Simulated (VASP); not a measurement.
A convergence study with VASP on InP (space group no. 216 when undisturbed): one setting is varied, all else stays as given below, so the limit is that of these other settings. One atom is moved off its site, so that forces are finite.

```xyz
2
Lattice="0.0000 2.9262 2.9262 2.9262 0.0000 2.9262 2.9262 2.9262 0.0000" Properties=species:S:1:pos:R:3 pbc="T T T"
In     0.0289     0.0289     0.0289
P      1.4631     1.4631     1.4631
```

Level of theory: LDA (Ceperley-Alder, Perdew-Zunger), VASP's LDA PAW potentials (set 64) (plane waves; VASP 6.6.1). The tightest run used: 720 eV cut-off, 7×7×7 Γ-centred mesh, Fermi-Dirac smearing of 0.020 eV, potentials In_d P.

Task: The settings run are ENCUT = 105; ENCUT = 120; ENCUT = 135; ENCUT = 150; ENCUT = 165; ENCUT = 180; ENCUT = 210; ENCUT = 240; ENCUT = 270; ENCUT = 330; ENCUT = 360; ENCUT = 405; ENCUT = 450; ENCUT = 525; ENCUT = 600; ENCUT = 720. From which on does the stress (every component) stay within 0.5 GPa of the tightest run?

Result: From ENCUT = 270 on: it is off by 0.20 there and by no more than 0.5 in any finer run, while ENCUT = 240 is off by 0.83.
| setting | E (eV/atom) | pressure (GPa) | plane waves | difference judged (GPa) |
|---|---|---|---|---|
| ENCUT = 105 | 34.5216 | -1245.81 | 129 | 1245.01 |
| ENCUT = 120 | 9.9890 | -614.16 | 169 | 613.36 |
| ENCUT = 135 | 0.7559 | -304.29 | 190 | 303.49 |
| ENCUT = 150 | -2.6673 | -150.46 | 214 | 149.67 |
| ENCUT = 165 | -4.0606 | -73.14 | 259 | 72.34 |
| ENCUT = 180 | -4.5697 | -35.31 | 286 | 34.51 |
| ENCUT = 210 | -4.7996 | -7.45 | 356 | 6.65 |
| ENCUT = 240 | -4.8229 | -1.62 | 436 | 0.83 |
| ENCUT = 270 | -4.8262 | -1.00 | 531 | 0.20 |
| ENCUT = 330 | -4.8271 | -1.16 | 701 | 0.36 |
| ENCUT = 360 | -4.8276 | -1.02 | 789 | 0.22 |
| ENCUT = 405 | -4.8283 | -0.83 | 941 | 0.03 |
| ENCUT = 450 | -4.8284 | -0.80 | 1096 | 0.00 |
| ENCUT = 525 | -4.8282 | -0.84 | 1383 | 0.04 |
| ENCUT = 600 | -4.8283 | -0.81 | 1690 | 0.01 |
| ENCUT = 720 | -4.8284 | -0.80 | 2217 | 0.00 |

Left out are rungs that failed or repeat a setting and relaxations that didn't move; long series are thinned to 24 rows.

The structure is a typed InP crystal (space group no. 216). The cell was not relaxed at this level, it is distorted from the ideal structure.
